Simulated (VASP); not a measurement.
## CoSn: the relaxed cell at several levels of theory

Which functional gives which lattice for CoSn? The starting structure is a computed structure from the Materials Project. The first relaxation on each setting starts from this cell expanded by 3 % in volume.

Main program and level: VASP 6.6.1; Kohn-Sham DFT with plane waves and PAW; PBEsol, LDA, PBE, PBEsol + D3(BJ), r2SCAN, r2SCAN + rVV10, optB86b-vdW and SCAN.

## (1) Starting point

Symmetry: P6/mmm, No. 191, hexagonal system. The conventional cell has a = 5.246 Å, b = 5.246 Å, c = 4.188 Å, α = 90.00°, β = 90.00°, γ = 120.00°. Sn has 6 Co at 2.62 Å nearest. Sn has 6 Co at 2.58 Å nearest. Nearest to Co lie 6 Sn at 2.58 to 2.62 Å and 4 Co at 2.62 Å. Farther neighbours are not listed.

## (2) Relaxation with PBEsol

PBEsol restores the gradient expansion of exchange and is tuned for the cells of solids. This run starts from the cell of an earlier relaxation, which isn't shown; the restart sets up the plane waves anew.

Contents of INCAR:

```
SYSTEM = CoSn
PREC = Accurate
ENCUT = 450
EDIFF = 1E-06
NELM = 100
ISMEAR = 1
SIGMA = 0.15
LREAL = .FALSE.
ALGO = Normal
GGA = PS
NBANDS = 49
ISPIN = 2
MAGMOM = 0 0 0 2 2 2
LASPH = .TRUE.
LMAXMIX = 4
LORBIT = 11
LWAVE = .FALSE.
LCHARG = .FALSE.
KPAR = 8
IBRION = 2
NSW = 50
ISIF = 3
EDIFFG = -0.006
```

Contents of POSCAR:

```
CoSn
1.0
    5.2213762160      0.0000000000      0.0000000000
   -2.6106881080      4.5218444457      0.0000000000
    0.0000000000      0.0000000000      4.1639624131
Sn Co
3 3
Direct
    0.0000000000      0.0000000000      0.0000000000
    0.3333333333      0.6666666667      0.5000000000
    0.6666666667      0.3333333333      0.5000000000
    0.5000000000      0.0000000000      0.0000000000
    0.5000000000      0.5000000000      0.0000000000
    0.0000000000      0.5000000000      0.0000000000
```

Contents of KPOINTS:

```
Automatic mesh
0
Gamma
9 9 8
0 0 0
```

The projector-augmented-wave data sets are Sn_d and Co (PBE family, release 64).

The run is started by

```sh
$ mpirun -np 8 vasp_std
```

Output:

```text
[banner, memory and clock lines left out]
running    8 mpi-ranks, on    1 nodes
 distrk:  each k-point on    1 cores,    8 groups
 distr:  one band on    1 cores,    1 groups

 POSCAR found type information on POSCAR SnCo
 POSCAR found :  2 types and       6 ions
|                                                                             |
|           W    W    AA    RRRRR   N    N  II  N    N   GGGG   !!!           |
|           W    W   A  A   R    R  NN   N  II  NN   N  G    G  !!!           |
|           W    W  A    A  R    R  N N  N  II  N N  N  G       !!!           |
|           W WW W  AAAAAA  RRRRR   N  N N  II  N  N N  G  GGG   !            |
|           WW  WW  A    A  R   R   N   NN  II  N   NN  G    G                |
|           W    W  A    A  R    R  N    N  II  N    N   GGGG   !!!           |
|                                                                             |
|     For optimal performance we recommend to set                             |
|       NCORE = 2 up to number-of-cores-per-socket                            |
|     NCORE specifies how many cores store one orbital (NPAR=cpu/NCORE).      |
|     This setting can greatly improve the performance of VASP for DFT.       |
|     The default, NCORE=1 might be grossly inefficient on modern             |
|     multi-core architectures or massively parallel machines. Do your        |
|     Unfortunately you need to use the default for GW and RPA                |
|     calculations (for HF NCORE is supported but not extensively tested      |
|     yet).                                                                   |
|                                                                             |

|                                                                             |
|               ----> ADVICE to this user running VASP <----                  |
|                                                                             |
|     You enforced a specific xc type in the INCAR file but a different       |
|     [... a line on the potential file left out ...]
|     I HOPE YOU KNOW WHAT YOU ARE DOING!                                     |
|                                                                             |

 LDA part: xc-table for (Slater+PW92), standard interpolation
 POSCAR, INCAR and KPOINTS ok, starting setup
 FFT: planning ... GRIDC
 FFT: planning ... GRID_SOFT
 FFT: planning ... GRID
 WAVECAR not read
 entering main loop
       N       E                     dE             d eps       ncg     rms          rms(c)
DAV:   1     0.664943100460E+03    0.66494E+03   -0.27467E+04 12280   0.207E+03
DAV:   2     0.679245365431E+02   -0.59702E+03   -0.56927E+03 11760   0.527E+02
DAV:   3    -0.339302930866E+02   -0.10185E+03   -0.98708E+02 12155   0.196E+02
DAV:   4    -0.390582335381E+02   -0.51279E+01   -0.51037E+01 13548   0.504E+01
DAV:   5    -0.392123408534E+02   -0.15411E+00   -0.15408E+00 16456   0.782E+00    0.184E+01
DAV:   6    -0.437075627657E+02   -0.44952E+01   -0.31150E+01 14030   0.578E+01    0.223E+01
DAV:   7    -0.369880245573E+02    0.67195E+01   -0.19834E+01 13906   0.444E+01    0.646E+00
DAV:   8    -0.369830335189E+02    0.49910E-02   -0.16825E+00 14291   0.893E+00    0.269E+00
DAV:   9    -0.369721818214E+02    0.10852E-01   -0.26051E-01 13812   0.453E+00    0.130E+00
DAV:  10    -0.369721971517E+02   -0.15330E-04   -0.22322E-02 15342   0.132E+00    0.445E-01
DAV:  11    -0.369701377573E+02    0.20594E-02   -0.42520E-03 14985   0.571E-01    0.166E-01
DAV:  12    -0.369700872629E+02    0.50494E-04   -0.87440E-04 13420   0.246E-01    0.761E-02
DAV:  13    -0.369700978719E+02   -0.10609E-04   -0.10629E-04 14958   0.864E-02    0.344E-02
DAV:  14    -0.369701013321E+02   -0.34603E-05   -0.19688E-05 14980   0.321E-02    0.138E-02
DAV:  15    -0.369701031365E+02   -0.18044E-05   -0.38054E-06 11972   0.181E-02    0.533E-03
DAV:  16    -0.369701030337E+02    0.10288E-06   -0.56755E-07  8151   0.635E-03
   1 F= -.36970103E+02 E0= -.36974619E+02  d E =-.369701E+02  mag=    -0.0000
 curvature:   0.00 expect dE= 0.000E+00 dE for cont linesearch  0.000E+00
 trial: gam= 0.00000 g(F)=  0.453E-47 g(S)=  0.144E-04 ort = 0.000E+00 (trialstep = 0.100E+01)
 search vector abs. value=  0.144E-04
 bond charge predicted
       N       E                     dE             d eps       ncg     rms          rms(c)
DAV:   1    -0.369703637326E+02   -0.26060E-03   -0.39691E-03 13514   0.695E-01    0.124E-01
DAV:   2    -0.369705733513E+02   -0.20962E-03   -0.19609E-03 13416   0.501E-01    0.163E-01
DAV:   3    -0.369701286356E+02    0.44472E-03   -0.10312E-03 13815   0.367E-01    0.381E-02
DAV:   4    -0.369701040167E+02    0.24619E-04   -0.72887E-05 15865   0.846E-02    0.751E-03
DAV:   5    -0.369701040462E+02   -0.29519E-07   -0.69303E-06 13817   0.250E-02
   2 F= -.36970104E+02 E0= -.36974617E+02  d E =-.101258E-05  mag=    -0.0000
 trial-energy change:   -0.000001  1 .order    0.000007   -0.000014    0.000028
 step:   0.6052(harm=  0.3357)  dis= 0.00000  next Energy=   -36.970109 (dE=-0.613E-05)
 bond charge predicted
       N       E                     dE             d eps       ncg     rms          rms(c)
DAV:   1    -0.369701480268E+02   -0.44010E-04   -0.60864E-04 13609   0.272E-01    0.487E-02
DAV:   2    -0.369701796859E+02   -0.31659E-04   -0.30206E-04 13455   0.197E-01    0.641E-02
DAV:   3    -0.369701118243E+02    0.67862E-04   -0.15903E-04 13749   0.144E-01    0.151E-02
DAV:   4    -0.369701077295E+02    0.40948E-05   -0.11332E-05 15671   0.335E-02    0.302E-03
DAV:   5    -0.369701071114E+02    0.61801E-06   -0.87996E-07  6590   0.970E-03
   3 F= -.36970107E+02 E0= -.36974622E+02  d E =-.407779E-05  mag=     0.0000
 curvature:  -0.14 expect dE=-0.614E-07 dE for cont linesearch -0.596E-07
 trial: gam=-0.14154 g(F)=  0.334E-47 g(S)=  0.438E-06 ort = 0.247E-05 (trialstep = 0.921E+00)
 search vector abs. value=  0.263E-07
 reached required accuracy - stopping structural energy minimisation
```

It took 72 s on 8 MPI ranks of Intel Xeon 6975P-C (Granite Rapids), shared host; peak memory 3.7 GiB.

Lines that name or quote the potential files are left out of all logs, and their timing lines are given in words.

From OUTCAR (step 2):

```text
ion  position               nearest neighbor table
   1  0.000  0.000  0.000-   5 2.61   6 2.61   6 2.61   5 2.61   4 2.61   4 2.61   3 3.66   3 3.66
                             2 3.66   2 3.66   2 3.66   3 3.66   2 3.66   3 3.66   2 3.66   3 3.66
   2  0.333  0.667  0.500-   4 2.57   4 2.57   6 2.57   6 2.57   5 2.57   5 2.57   3 3.01   3 3.01
                             3 3.01   1 3.66   1 3.66   1 3.66   1 3.66   1 3.66   1 3.66
   3  0.667  0.333  0.500-   4 2.57   4 2.57   6 2.57   6 2.57   5 2.57   5 2.57   2 3.01   2 3.01
                             2 3.01   1 3.66   1 3.66   1 3.66   1 3.66   1 3.66   1 3.66
   4  0.500  0.000  0.000-   2 2.57   3 2.57   2 2.57   3 2.57   5 2.61   6 2.61   5 2.61   6 2.61
                             1 2.61   1 2.61
   5  0.500  0.500  0.000-   2 2.57   3 2.57   2 2.57   3 2.57   1 2.61   4 2.61   4 2.61   1 2.61
                             6 2.61   6 2.61
   6  0.000  0.500  0.000-   2 2.57   3 2.57   2 2.57   3 2.57   1 2.61   4 2.61   1 2.61   4 2.61
                             5 2.61   5 2.61

  LATTYP: Found a hexagonal cell.
 ALAT       =     5.2213762160
 C/A-ratio  =     0.7974836979

 Subroutine GETGRP returns: Found 24 space group operations
 (whereof 24 operations were pure point group operations)

The static configuration has the point symmetry D_6h.

 Found     60 irreducible k-points:

   k-points           NKPTS =     60   k-points in BZ     NKDIM =     60   number of bands    NBANDS=     49

   dimension x,y,z NGX =    36 NGY =   36 NGZ =   30
   dimension x,y,z NGXF=    72 NGYF=   72 NGZF=   60

   ENCUT  =  450.0 eV  33.07 Ry    5.75 a.u.   9.03  9.03  7.20*2*pi/ulx,y,z

   NELECT =      69.0000    total number of electrons

 k-points in reciprocal lattice and weights: Automatic mesh
   0.00000000  0.00000000  0.00000000       0.002
   0.11111111 -0.00000000  0.00000000       0.009
   0.22222222  0.00000000  0.00000000       0.009
   0.33333333 -0.00000000  0.00000000       0.009
   0.44444444  0.00000000  0.00000000       0.009
   0.11111111  0.11111111  0.00000000       0.009
   0.22222222  0.11111111  0.00000000       0.019
   0.33333333  0.11111111  0.00000000       0.019
   0.44444444  0.11111111  0.00000000       0.009
[...]
0.33333333  0.22222222  0.50000000       0.019
   0.33333333  0.33333333  0.50000000       0.003

 average (electrostatic) potential at core
       1 -96.4210       2 -96.3122       3 -96.3122       4 -77.5290       5 -77.5290
       6 -77.5290

 E-fermi :  10.1681

 spin component 1
 k-point     1 :       0.0000    0.0000    0.0000
  band No.  band energies     occupation
    ...
     30       9.7457      1.00025
     31       9.7685      1.00054
     32       9.7685      1.00054
     33       9.7855      1.00092
     34       9.7855      1.00092
     35      10.7355     -0.00000
     36      10.8878     -0.00000
     37      11.6328     -0.00000
     38      11.6328     -0.00000
     39      13.2157      0.00000
    ...

 k-point     2 :       0.1111   -0.0000    0.0000
  band No.  band energies     occupation
    ...
     30       9.7118      1.00007
     31       9.7684      1.00054
     32       9.7799      1.00077
     33       9.8128      1.00204
     34       9.8697      1.00827
     35      10.7367     -0.00000
     36      11.0799     -0.00000
     37      11.6879     -0.00000
     38      11.7724     -0.00000
     39      13.2995      0.00000
    ...

 k-point     3 :       0.2222    0.0000    0.0000
  band No.  band energies     occupation
    ...
     30       9.6038      1.00000
     31       9.7250      1.00012
     32       9.7765      1.00070
     33       9.8845      1.01120
     34      10.1319      0.69793
     35      10.7844     -0.00000
     36      11.3706     -0.00000
     37      11.9192     -0.00000
     38      12.4017     -0.00000
     39      13.6359      0.00000
    ...

 k-point     4 :       0.3333   -0.0000    0.0000
  band No.  band energies     occupation
    ...
     29       8.8239      1.00000
     30       9.4427      1.00000
     31       9.6373      1.00000
     32       9.7753      1.00067
     33       9.8612      1.00686
     34      10.5713     -0.00048
     35      10.8858     -0.00000
     36      11.6335     -0.00000
     37      12.4827     -0.00000
     38      13.0021     -0.00000
    ...

 k-point     5 :       0.4444    0.0000    0.0000
  band No.  band energies     occupation
    ...
     29       8.9786      1.00000
     30       9.2719      1.00000
     31       9.5663      1.00000
     32       9.7748      1.00066
     33       9.7887      1.00101
     34      10.9464     -0.00000
     35      11.1129     -0.00000
     36      11.9132     -0.00000
     37      12.2453     -0.00000
     38      12.9616     -0.00000
    ...

 k-point     6 :       0.1111    0.1111    0.0000
  band No.  band energies     occupation
    ...
     30       9.6549      1.00001
     31       9.7545      1.00034
     32       9.7570      1.00037
     33       9.8577      1.00635
     34      10.0507      0.98554
     35      10.7573     -0.00000
     36      11.2671     -0.00000
     37      11.9813     -0.00000
     38      12.0866     -0.00000
     39      13.5067      0.00000
    ...

  Total       -0.0015626     -0.0015626     -0.0070434      0.0000000      0.0000000      0.0000000
  in kB       -0.0254741     -0.0254741     -0.1148213      0.0000000      0.0000000      0.0000000
  external PRESSURE =      -0.0552565 kB  Pullay stress =       0.0000000 kB

  energy-cutoff  :      450.00
  volume of cell :       98.28
      direct lattice vectors                 reciprocal lattice vectors
     5.221028142  0.000000000  0.000000000     0.191533156  0.110581719  0.000000000
    -2.610514071  4.521543004 -0.000000000    -0.000000000  0.221163439  0.000000000
    -0.000000000 -0.000000000  4.163201018    -0.000000000  0.000000000  0.240199788

 POSITION                                       TOTAL-FORCE (eV/Angst)
 -----------------------------------------------------------------------------------
      0.00000      0.00000      0.00000        -0.000000     -0.000000      0.000000
     -0.00000      3.01436      2.08160        -0.000000     -0.000000     -0.000000
      2.61051      1.50718      2.08160         0.000000      0.000000      0.000000
      2.61051      0.00000      0.00000        -0.000000     -0.000000      0.000000
      1.30526      2.26077     -0.00000        -0.000000      0.000000      0.000000
     -1.30526      2.26077     -0.00000        -0.000000     -0.000000      0.000000
 -----------------------------------------------------------------------------------
    total drift:                                0.000000      0.000000     -0.000000

  FREE ENERGIE OF THE ION-ELECTRON SYSTEM (eV)
  ---------------------------------------------------
  free  energy   TOTEN  =       -36.9701071114 eV

  energy  without entropy=      -36.9836506911  energy(sigma->0) =      -36.97462164

 reached required accuracy - stopping structural energy minimisation

 total charge
# of ion       s       p       d       tot
------------------------------------------
    1        1.155   1.135  10.051  12.341
    2        1.127   1.292  10.083  12.502
    3        1.127   1.292  10.083  12.502
    4        0.410   0.487   7.494   8.392
    5        0.410   0.487   7.494   8.392
    6        0.410   0.487   7.494   8.392
--------------------------------------------------
tot          4.640   5.181  52.700  62.521

 magnetization (x)
# of ion       s       p       d       tot
------------------------------------------
    1       -0.000  -0.000  -0.000  -0.000
    2        0.000   0.000  -0.000   0.000
    3        0.000   0.000  -0.000   0.000
    4        0.000  -0.000   0.000   0.000
    5        0.000  -0.000   0.000   0.000
    6        0.000  -0.000   0.000   0.000
--------------------------------------------------
tot          0.000  -0.000   0.000   0.000

[... 1 further part left out ...]
```

CONTCAR:

```
CoSn
   1.00000000000000
     5.2210281416791693    0.0000000000000000    0.0000000000000000
    -2.6105140708395846    4.5215430044957694   -0.0000000000000000
    -0.0000000000000000   -0.0000000000000000    4.1632010184752835
  Sn              Co
     3     3
Direct
     0.0000000000000000    0.0000000000000000    0.0000000000000000
     0.3333333332999970    0.6666666667000030    0.5000000000000000
     0.6666666667000030    0.3333333332999970    0.5000000000000000
     0.5000000000000000    0.0000000000000000    0.0000000000000000
     0.5000000000000000    0.5000000000000000    0.0000000000000000
     0.0000000000000000    0.5000000000000000    0.0000000000000000
```

The moments of the start collapse, so the state is non-magnetic; other starts or orders were not tried. The PAW data sets were made with PBE, which is usual practice but a small mismatch for other functionals. The run keeps the 24 symmetry operations of its start, so it cannot find a distortion of lower symmetry.

With PBEsol the relaxed cell holds 16.380 Å³ an atom, -1.53 % against the starting cell, with a = 5.221 Å and c = 4.163 Å.

(Continued in part 2 of 3.)

[Lines on the potential files, build, host, timing and source positions are cut from VASP's logs without a mark.]

[Logs are printed without paths, hosts, clocks, repeated set-up lines and the standing remarks that a program may print on its own settings, such as how far it seeks lower states.]

[Hosts, paths, dates, database ids (printed as entryN), source tags and the programs' standing remarks are cut or masked in the printed files.]
